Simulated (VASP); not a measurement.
Consider the following.

```
CELL_PARAMETERS angstrom
      0.00000     3.00923     3.00923
      3.00923     0.00000     3.00923
      3.00923     3.00923     0.00000
ATOMIC_POSITIONS crystal
  Sr 0.00000 0.00000 0.00000
```

Level of theory: PBE GGA, VASP's PBE PAW potentials (set 64) (plane waves; VASP). Settings: 480 eV cut-off, 8×8×8 Γ-centred mesh, Gaussian smearing of 0.050 eV, potentials Sr_sv.

Each row applies one change to this cell, which was relaxed at other settings and keeps the small stress of the first row; at a fixed cut-off the stress holds a Pulay part, so it need not integrate to ΔE exactly. Stress is in GPa, positive when the cell is compressed.

| change | ΔE (meV/atom) | σxx | σyy | σzz | largest shear component, with its sign (GPa) | largest force (eV/Å) |
|---|---|---|---|---|---|---|
| none | 0.0 | 0.00 | 0.00 | 0.00 | 0.00 | 0.000 |
| isotropic strain of +1.5 % | 3.9 | -0.50 | -0.50 | -0.50 | 0.00 | 0.000 |
| biaxial strain of +3.0 % in the xy plane | 7.6 | -0.71 | -0.71 | -0.53 | 0.00 | 0.000 |
| uniaxial strain of +3.0 % along y | 2.4 | -0.27 | -0.50 | -0.27 | 0.00 | 0.000 |
| uniaxial strain of +2.0 % along z | 1.0 | -0.19 | -0.19 | -0.34 | 0.00 | 0.000 |
| biaxial strain of -4.0 % in the yz plane | 15.6 | 0.90 | 1.22 | 1.22 | 0.00 | 0.000 |

Failed runs are left out, and for metals the shear rows, which the mesh's noise covers.

The compound is Sr in the fcc structure.
